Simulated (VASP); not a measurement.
A convergence study with VASP on Sn (diamond): one setting is varied, all else stays as given below, so the limit is that of these other settings.

```
CELL_PARAMETERS angstrom
      0.00000     3.24450     3.24450
      3.24450     0.00000     3.24450
      3.24450     3.24450     0.00000
ATOMIC_POSITIONS crystal
  Sn 0.00000 0.00000 0.00000
  Sn 0.25000 0.25000 0.25000
```

Method: LDA (Ceperley-Alder, Perdew-Zunger), VASP's LDA PAW potentials (set 64) (plane waves; VASP). The tightest run used: 550 eV cut-off, 12×12×12 Monkhorst-Pack mesh, Gaussian smearing of 0.050 eV, potentials Sn_d.

| setting | E (eV/atom) | pressure (GPa) | irreducible k-points |
|---|---|---|---|
| 1×1×1 mesh | 3.3300 | 58.21 | 1 |
| 2×2×2 mesh | -4.3671 | -0.31 | 2 |
| 3×3×3 mesh | -4.1695 | 1.80 | 4 |

Question: These are the cheaper rows. Estimate the results at 12×12×12 mesh, and how far the last row shown lies from them.

Answer: 
| quantity | tightest run | last row shown is off by |
|---|---|---|
| E (eV/atom) | -4.4713 | 0.3018 |
| pressure (GPa) | -0.34 | 2.14 |

Left out are rungs that failed or repeat a setting and relaxations that didn't move; long series are thinned to 24 rows.

The compound is Sn in the diamond structure, grey tin, stable below 13 °C. The cell was not relaxed at this level.
